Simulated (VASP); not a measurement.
A convergence study with VASP on CdS (wurtzite): one setting is varied, all else stays as given below, so the limit is that of these other settings. ε∞ is the independent-particle value. The Γ-centred k-mesh is coarse for it and gives too much weight to Γ, where the direct gap is smallest, so ε∞ comes out too high: the rows show convergence with the number of bands, not a converged ε∞ of CdS.

```
CdS
1.0
    2.07000    -3.58534     0.00000
    2.07000     3.58534     0.00000
    0.00000     0.00000     6.72000
Cd S
2 2
Direct
  0.66667   0.33333   0.50000
  0.33333   0.66667   0.00000
  0.66667   0.33333   0.87700
  0.33333   0.66667   0.37700
```

All values below come from PBE GGA, VASP's PBE PAW potentials (set 64) (plane waves; VASP). The tightest run used: 550 eV cut-off, 5×5×3 Γ-centred mesh, Gaussian smearing of 0.050 eV, potentials Cd S.

```json
[
 {"setting": "NBANDS = 19", "mean ε∞": "4.58", "bands": "19"},
 {"setting": "NBANDS = 20", "mean ε∞": "5.62", "bands": "20"},
 {"setting": "NBANDS = 22", "mean ε∞": "6.54", "bands": "22"},
 {"setting": "NBANDS = 26", "mean ε∞": "7.29", "bands": "26"}
]
```

### Question
These are the cheaper rows. Estimate the results at NBANDS = 146, and how far the last row shown lies from them.

### Answer

```json
[
 {"quantity": "mean ε∞", "tightest run": "7.70", "last row shown is off by": "-0.41"}
]
```

The compound is CdS in the wurtzite structure. The cell was not relaxed at this level.
